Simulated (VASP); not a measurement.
Method: LDA (Ceperley-Alder, Perdew-Zunger), VASP's LDA PAW potentials (set 64) (plane waves; VASP 6.6.1).

A VASP calculation is set up with these files.

File POSCAR:
```
CsPbCl3
1
    5.5267393186     0.0000000000    -0.0000000000
    0.0000000000     5.5267393186     0.0000000000
   -0.0000000000     0.0000000000     5.5267393186
Cs Pb Cl
1 1 3
Direct
  0.0000000000   0.0000000000   0.0000000000
  0.5000000000   0.5000000000   0.5000000000
  0.5000000000   0.0000000000   0.5000000000
  0.0000000000   0.5000000000   0.5000000000
  0.5000000000   0.5000000000   0.0000000000
```

**INCAR**
```
SYSTEM = CsPbCl3
PREC = Accurate
ENCUT = 400
EDIFF = 1E-8
NELM = 100
ALGO = Normal
LREAL = .FALSE.
LASPH = .TRUE.
ISMEAR = 0
SIGMA = 0.01
LMAXMIX = 4
LWAVE = .FALSE.
LCHARG = .FALSE.
IBRION = 8
NSW = 1
LEPSILON = .TRUE.
```

File KPOINTS:
```
Automatic mesh
0
G
  4 4 4
```

POTCAR, in this order: Cs_sv Pb_d Cl (LDA.64 set). Program: vasp_std.

The resulting files:

### OSZICAR
```
...
RMM:   7    -0.224367283402E+01   -0.12339E-02   -0.45465E-04  1570   0.110E-01    0.146E-02
RMM:   8    -0.224369499625E+01   -0.22162E-04   -0.95625E-05  1558   0.529E-02    0.670E-03
RMM:   9    -0.224359685076E+01    0.98145E-04   -0.13574E-05  1601   0.247E-02    0.277E-03
RMM:  10    -0.224361812014E+01   -0.21269E-04   -0.59593E-06  1590   0.996E-03    0.921E-04
RMM:  11    -0.224359962541E+01    0.18495E-04   -0.20195E-07  1663   0.459E-03    0.363E-04
RMM:  12    -0.224359027218E+01    0.93532E-05   -0.30014E-06  1704   0.234E-03    0.130E-04
RMM:  13    -0.224359147899E+01   -0.12068E-05   -0.73964E-07  1547   0.152E-03    0.926E-05
RMM:  14    -0.224359116337E+01    0.31561E-06   -0.22136E-06  1657   0.129E-03    0.445E-05
RMM:  15    -0.224359074323E+01    0.42014E-06    0.23623E-07  1452   0.116E-03    0.103E-05
RMM:  16    -0.224359069412E+01    0.49107E-07   -0.11740E-06  1391   0.113E-03    0.742E-06
 Linear response DOF=           4
 Linear response progress:
  Degree of freedom:   1/  4
       N       E                     dE             d eps       ncg     rms          rms(c)
RMM:   1    -0.181269475912E+00   -0.18127E+00    0.96200E-02  1779   0.931E-01
RMM:   2    -0.182415381689E+00   -0.11459E-02   -0.20367E-03  1559   0.180E-01    0.219E-02
RMM:   3    -0.182516002990E+00   -0.10062E-03   -0.34615E-04  1548   0.749E-02    0.885E-03
RMM:   4    -0.182562747258E+00   -0.46744E-04   -0.49407E-05  1633   0.320E-02    0.331E-03
RMM:   5    -0.182586471651E+00   -0.23724E-04   -0.58284E-06  1583   0.120E-02    0.152E-03
RMM:   6    -0.182600078787E+00   -0.13607E-04   -0.14674E-06  1629   0.533E-03    0.507E-04
RMM:   7    -0.182593617052E+00    0.64617E-05   -0.22228E-07  1572   0.201E-03    0.236E-04
RMM:   8    -0.182594495788E+00   -0.87874E-06   -0.83387E-08  1610   0.970E-04    0.579E-05
RMM:   9    -0.182594897055E+00   -0.40127E-06   -0.69807E-08  1679   0.462E-04    0.346E-05
RMM:  10    -0.182594656597E+00    0.24046E-06   -0.67409E-08  1762   0.314E-04    0.848E-06
RMM:  11    -0.182594650434E+00    0.61629E-08   -0.65707E-08  1810   0.245E-04    0.432E-06
 Linear response progress:
  Degree of freedom:   2/  4
       N       E                     dE             d eps       ncg     rms          rms(c)
RMM:   1    -0.341845346496E+00   -0.34185E+00   -0.19715E-01  1437   0.398E+00
RMM:   2    -0.342968112299E+00   -0.11228E-02   -0.10769E-02  1404   0.751E-01    0.110E-01
RMM:   3    -0.342757963420E+00    0.21015E-03   -0.10177E-03  1493   0.189E-01    0.742E-02
RMM:   4    -0.342362583358E+00    0.39538E-03   -0.11888E-04  1501   0.649E-02    0.115E-02
RMM:   5    -0.342354531789E+00    0.80516E-05   -0.13353E-05  1549   0.207E-02    0.358E-03
RMM:   6    -0.342392309036E+00   -0.37777E-04   -0.34889E-06  1562   0.977E-03    0.761E-04
RMM:   7    -0.342391862708E+00    0.44633E-06   -0.49342E-07  1552   0.342E-03    0.482E-04
RMM:   8    -0.342397931578E+00   -0.60689E-05   -0.11616E-07  1587   0.147E-03    0.107E-04
RMM:   9    -0.342397150098E+00    0.78148E-06   -0.39665E-08  1591   0.718E-04    0.337E-05
RMM:  10    -0.342397140187E+00    0.99108E-08   -0.21106E-08  1673   0.437E-04    0.179E-05
 Linear response progress:
  Degree of freedom:   3/  4
       N       E                     dE             d eps       ncg     rms          rms(c)
RMM:   1    -0.200455270492E+00   -0.20046E+00   -0.14964E-02  2588   0.178E+00
RMM:   2    -0.197646006084E+00    0.28093E-02   -0.94618E-03  2212   0.446E-01    0.515E-02
RMM:   3    -0.197915157302E+00   -0.26915E-03   -0.18639E-03  2411   0.221E-01    0.234E-02
RMM:   4    -0.198158091561E+00   -0.24293E-03   -0.15920E-04  2258   0.646E-02    0.168E-02
RMM:   5    -0.198375786615E+00   -0.21770E-03   -0.49604E-05  2251   0.267E-02    0.798E-03
RMM:   6    -0.198321672659E+00    0.54114E-04   -0.43270E-06  2348   0.106E-02    0.192E-03
RMM:   7    -0.198329013261E+00   -0.73406E-05   -0.79431E-07  2457   0.402E-03    0.863E-04
RMM:   8    -0.198337980571E+00   -0.89673E-05   -0.46610E-07  2348   0.205E-03    0.193E-04
RMM:   9    -0.198336552048E+00    0.14285E-05   -0.29146E-07  2561   0.104E-03    0.107E-04
RMM:  10    -0.198335617625E+00    0.93442E-06   -0.17072E-07  2609   0.680E-04    0.371E-05
RMM:  11    -0.198335710228E+00   -0.92603E-07   -0.25834E-07  2766   0.547E-04    0.888E-06
RMM:  12    -0.198335726018E+00   -0.15791E-07   -0.67334E-07  2796   0.501E-04    0.406E-06
RMM:  13    -0.198335754863E+00   -0.28845E-07   -0.44912E-07  2756   0.485E-04    0.263E-06
RMM:  14    -0.198335760983E+00   -0.61202E-08   -0.27471E-07  2691   0.481E-04    0.205E-06
RMM:  15    -0.198335767980E+00   -0.69961E-08   -0.58199E-07  2678   0.478E-04    0.581E-07
RMM:  16    -0.198335769348E+00   -0.13683E-08   -0.14339E-07  2635   0.477E-04    0.378E-07
RMM:  17    -0.198335770809E+00   -0.14609E-08   -0.30938E-07  2656   0.477E-04    0.521E-07
RMM:  18    -0.198335771243E+00   -0.43401E-09   -0.27316E-07  2666   0.476E-04    0.492E-07
RMM:  19    -0.198335770947E+00    0.29613E-09   -0.88339E-08  2694   0.477E-04    0.474E-07
 Linear response progress:
  Degree of freedom:   4/  4
       N       E                     dE             d eps       ncg     rms          rms(c)
RMM:   1    -0.203144003852E+00   -0.20314E+00    0.31949E-03  1782   0.191E+00
RMM:   2    -0.198421023809E+00    0.47230E-02   -0.68084E-03  1499   0.547E-01    0.166E-01
RMM:   3    -0.199125710182E+00   -0.70469E-03   -0.13673E-03  1509   0.207E-01    0.679E-02
RMM:   4    -0.199683040587E+00   -0.55733E-03   -0.28624E-04  1487   0.949E-02    0.117E-02
RMM:   5    -0.199737638202E+00   -0.54598E-04   -0.23031E-05  1575   0.276E-02    0.682E-03
RMM:   6    -0.199726549795E+00    0.11088E-04   -0.50410E-06  1576   0.111E-02    0.145E-03
RMM:   7    -0.199741398259E+00   -0.14848E-04   -0.85097E-07  1563   0.412E-03    0.112E-03
RMM:   8    -0.199747840188E+00   -0.64419E-05   -0.23820E-07  1600   0.197E-03    0.241E-04
RMM:   9    -0.199747980196E+00   -0.14001E-06   -0.14685E-07  1689   0.974E-04    0.146E-04
RMM:  10    -0.199748004447E+00   -0.24250E-07   -0.62616E-08  1758   0.633E-04    0.206E-05
RMM:  11    -0.199748029928E+00   -0.25482E-07   -0.93750E-08  1814   0.505E-04    0.859E-06
RMM:  12    -0.199748098960E+00   -0.69032E-07   -0.51183E-08  1834   0.466E-04    0.405E-06
RMM:  13    -0.199748058588E+00    0.40372E-07   -0.15763E-07  1843   0.454E-04    0.147E-06
RMM:  14    -0.199748056148E+00    0.24400E-08   -0.35100E-07  1798   0.447E-04    0.115E-06
RMM:  15    -0.199748060174E+00   -0.40260E-08   -0.13889E-07  1765   0.445E-04    0.479E-07
RMM:  16    -0.199748061776E+00   -0.16020E-08   -0.12747E-07  1744   0.444E-04    0.407E-07
RMM:  17    -0.199748061598E+00    0.17746E-09   -0.17888E-07  1742   0.443E-04    0.425E-07
RMM:  18    -0.199748060100E+00    0.14983E-08   -0.27543E-07  1747   0.444E-04    0.300E-07
RMM:  19    -0.199748060827E+00   -0.72694E-09   -0.18942E-07  1748   0.443E-04    0.296E-07
RMM:  20    -0.199748060991E+00   -0.16451E-09   -0.19137E-07  1745   0.442E-04    0.264E-07
RMM:  21    -0.199748060907E+00    0.84106E-10   -0.23643E-07  1763   0.444E-04    0.345E-07
RMM:  22    -0.199748060840E+00    0.67489E-10   -0.27306E-07  1765   0.444E-04    0.512E-07
RMM:  23    -0.199748061071E+00   -0.23111E-09   -0.43005E-07  1777   0.443E-04    0.692E-07
RMM:  24    -0.199748061085E+00   -0.14593E-10   -0.39845E-07  1793   0.444E-04    0.709E-07
RMM:  25    -0.199748060923E+00    0.16254E-09   -0.42141E-07  1796   0.444E-04    0.764E-07
RMM:  26    -0.199748060947E+00   -0.24662E-10   -0.41375E-07  1806   0.443E-04    0.757E-07
 Linear response finished
```

OUTCAR:
```
------------------------ aborting loop because EDIFF is reached ----------------------------------------

 HEAD OF MICROSCOPIC STATIC DIELECTRIC TENSOR (INDEPENDENT PARTICLE, excluding Hartree and local field effects)
 ------------------------------------------------------
           6.058409    -0.000000     0.000000
          -0.000000     6.058409    -0.000000
          -0.000000    -0.000000     6.058409
 ------------------------------------------------------

 MACROSCOPIC STATIC DIELECTRIC TENSOR (including local field effects in DFT)
 ------------------------------------------------------
           5.594086     0.000000     0.000000
           0.000000     5.594086    -0.000000
           0.000000     0.000000     5.594086
 ------------------------------------------------------

 PIEZOELECTRIC TENSOR (including local field effects)  for field in x, y, z        (e  Angst)
          XX          YY          ZZ          XY          YZ          ZX
  --------------------------------------------------------------------------------
  x     0.00000     0.00000     0.00000     0.00000     0.00000     0.00000
  y     0.00000     0.00000     0.00000     0.00000     0.00000     0.00000
  z     0.00000     0.00000     0.00000     0.00000     0.00000     0.00000

 PIEZOELECTRIC TENSOR (including local field effects)  for field in x, y, z        (C/m^2)
          XX          YY          ZZ          XY          YZ          ZX
  --------------------------------------------------------------------------------
  x     0.00000     0.00000     0.00000     0.00000     0.00000     0.00000
  y     0.00000     0.00000     0.00000     0.00000     0.00000     0.00000
  z     0.00000     0.00000     0.00000     0.00000     0.00000     0.00000

 BORN EFFECTIVE CHARGES (including local field effects) (in |e|, cummulative output)
 ---------------------------------------------------------------------------------
 ion    1
    1     1.47575     0.00000     0.00000
    2     0.00000     1.47575     0.00000
    3    -0.00000     0.00000     1.47575
 ion    2
    1     4.07389     0.00000     0.00000
    2     0.00000     4.07389    -0.00000
    3     0.00000     0.00000     4.07389
 ion    3
    1    -0.35219     0.00000     0.00000
    2     0.00000    -4.84527     0.00000
    3     0.00000     0.00000    -0.35219
 ion    4
    1    -4.84527     0.00000    -0.00000
    2     0.00000    -0.35219    -0.00000
    3    -0.00000     0.00000    -0.35219
 ion    5
    1    -0.35219     0.00000     0.00000
    2    -0.00000    -0.35219     0.00000
    3     0.00000    -0.00000    -4.84527

   1 f  =    4.708919 THz    29.587012 2PiTHz  157.072640 cm-1    19.474517 meV
             X         Y         Z           dx          dy          dz
      0.000000  0.000000  0.000000     0.000136   -0.010073    0.000000
      2.763370  2.763370  2.763370     0.005165   -0.382671    0.000000
      2.763370  0.000000  2.763370    -0.000107    0.923663    0.000000
      0.000000  2.763370  2.763370    -0.012466    0.007919   -0.000000
      2.763370  2.763370  0.000000    -0.000107    0.007919   -0.000000

   2 f  =    4.708919 THz    29.587012 2PiTHz  157.072640 cm-1    19.474517 meV
             X         Y         Z           dx          dy          dz
      0.000000  0.000000  0.000000     0.000000   -0.000000   -0.010074
      2.763370  2.763370  2.763370    -0.000000    0.000000   -0.382706
      2.763370  0.000000  2.763370     0.000000   -0.000000    0.007920
      0.000000  2.763370  2.763370     0.000000   -0.000000    0.007920
      2.763370  2.763370  0.000000     0.000000   -0.000000    0.923747

   3 f  =    4.708919 THz    29.587012 2PiTHz  157.072640 cm-1    19.474517 meV
             X         Y         Z           dx          dy          dz
      0.000000  0.000000  0.000000    -0.010073   -0.000136    0.000000
      2.763370  2.763370  2.763370    -0.382671   -0.005165   -0.000000
      2.763370  0.000000  2.763370     0.007919    0.012466    0.000000
      0.000000  2.763370  2.763370     0.923663    0.000107   -0.000000
      2.763370  2.763370  0.000000     0.007919    0.000107   -0.000000

   4 f  =    1.020126 THz     6.409641 2PiTHz   34.027740 cm-1     4.218900 meV
             X         Y         Z           dx          dy          dz
      0.000000  0.000000  0.000000     0.009660   -0.016245    0.658003
      2.763370  2.763370  2.763370    -0.009106    0.015313   -0.620258
      2.763370  0.000000  2.763370     0.003551    0.006269    0.241868
      0.000000  2.763370  2.763370    -0.003728   -0.005971    0.241868
      2.763370  2.763370  0.000000     0.003551   -0.005971   -0.253942

   5 f  =    1.020126 THz     6.409641 2PiTHz   34.027740 cm-1     4.218900 meV
             X         Y         Z           dx          dy          dz
      0.000000  0.000000  0.000000     0.613965    0.237408   -0.003153
      2.763370  2.763370  2.763370    -0.578746   -0.223790    0.002972
      2.763370  0.000000  2.763370     0.225681   -0.091623   -0.001159
      0.000000  2.763370  2.763370    -0.236947    0.087266   -0.001159
      2.763370  2.763370  0.000000     0.225681    0.087266    0.001217

   6 f  =    1.020126 THz     6.409641 2PiTHz   34.027740 cm-1     4.218900 meV
             X         Y         Z           dx          dy          dz
      0.000000  0.000000  0.000000    -0.237232    0.613758    0.018636
      2.763370  2.763370  2.763370     0.223624   -0.578551   -0.017567
      2.763370  0.000000  2.763370    -0.087202   -0.236867    0.006850
      0.000000  2.763370  2.763370     0.091555    0.225605    0.006850
      2.763370  2.763370  0.000000    -0.087202    0.225605   -0.007192

   7 f  =    0.034892 THz     0.219234 2PiTHz    1.163878 cm-1     0.144302 meV
             X         Y         Z           dx          dy          dz
      0.000000  0.000000  0.000000    -0.482241   -0.285536   -0.003757
      2.763370  2.763370  2.763370    -0.587775   -0.348024   -0.004579
      2.763370  0.000000  2.763370    -0.226250   -0.145002   -0.001762
      0.000000  2.763370  2.763370    -0.244893   -0.133963   -0.001762
      2.763370  2.763370  0.000000    -0.226250   -0.133963   -0.001908

   8 f  =    0.034892 THz     0.219234 2PiTHz    1.163878 cm-1     0.144302 meV
...
```
(Selected blocks of OUTCAR.)

### OUTCAR
```
 val. band max:        2.1415988741   @ k =   0.5000   0.5000   0.5000

 cond. band min:       3.6500410730   @ k =   0.5000   0.5000   0.5000


 Fermi energy:         2.2310309312

 k-point     1 :       0.0000    0.0000    0.0000
  band No.  band energies     occupation
      1     -19.3732      2.00000
      2     -14.9014      2.00000
      3     -14.9014      2.00000
      4     -14.5844      2.00000
      5     -14.5844      2.00000
      6     -14.5844      2.00000
      7     -13.3634      2.00000
      8     -12.3098      2.00000
      9     -12.3098      2.00000
     10      -6.1966      2.00000
     11      -6.1966      2.00000
     12      -6.1966      2.00000
     13      -4.7161      2.00000
     14      -3.0224      2.00000
     15      -3.0224      2.00000
     16      -3.0224      2.00000
     17      -0.8344      2.00000
     18      -0.8344      2.00000
     19      -0.8344      2.00000
     20      -0.6987      2.00000
     21      -0.6987      2.00000
     22      -0.6987      2.00000
     23       4.8704      0.00000
     24       5.8192      0.00000
     25       5.8192      0.00000
     26       6.8114      0.00000

 k-point     2 :       0.2500    0.0000    0.0000
  band No.  band energies     occupation
      1     -19.3716      2.00000
      2     -14.9011      2.00000
      3     -14.8396      2.00000
      4     -14.5854      2.00000
      5     -14.5854      2.00000
      6     -14.5843      2.00000
      7     -13.2740      2.00000
      8     -12.5137      2.00000
      9     -12.3084      2.00000
     10      -6.1829      2.00000
     11      -6.1806      2.00000
     12      -6.1806      2.00000
     13      -5.4132      2.00000
     14      -2.9882      2.00000
     15      -2.9882      2.00000
     16      -1.8933      2.00000
     17      -0.9088      2.00000
     18      -0.8901      2.00000
     19      -0.8901      2.00000
     20      -0.7654      2.00000
     21      -0.7654      2.00000
     22      -0.5785      2.00000
...
```

The dielectric response may not be converged in the k-mesh; for small gaps it tends to come out too large. Unless said otherwise, spin-orbit coupling is left out, though it shifts the bands of the heavy elements here.

The compound is CsPbCl3 in the cubic perovskite structure, the ideal cubic form; the compound distorts at low or room temperature. It was relaxed first.
